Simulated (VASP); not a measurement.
Given:

```
CELL_PARAMETERS angstrom
      3.55613     0.00000     0.00000
      0.00000     3.55613     0.00000
      0.00000     0.00000    25.29806
ATOMIC_POSITIONS crystal
  Pb 0.00000 0.50000 0.35261
  Pb 0.50000 0.00000 0.44548
  Pb 0.00000 0.50000 0.55452
  Pb 0.50000 0.00000 0.64739
```

Computed with PBE GGA, VASP's PBE PAW potentials (set 64) (plane waves; VASP 6.6.1). Run with PREC = Normal, 400 eV cut-off, 8×8×1 Γ-centred mesh, first-order Methfessel-Paxton smearing of 0.10 eV, potentials Pb_d.

Unless said otherwise, spin-orbit coupling is left out, though it shifts the bands of the heavy elements here.

Problem. Estimate the energy per atom (σ→0), band gap (on the k-mesh) with the smallest direct gap where there is one.

Solution. 
- band gap (on the k-mesh) = none (metal, semimetal or under 0.01 eV)
- energy per atom (σ→0) = -3.443 eV/atom

Total energies compare only between runs with the same potentials, cut-off and functional.

The cell is a thin slab with vacuum, built from Pb (fcc): (100) face.
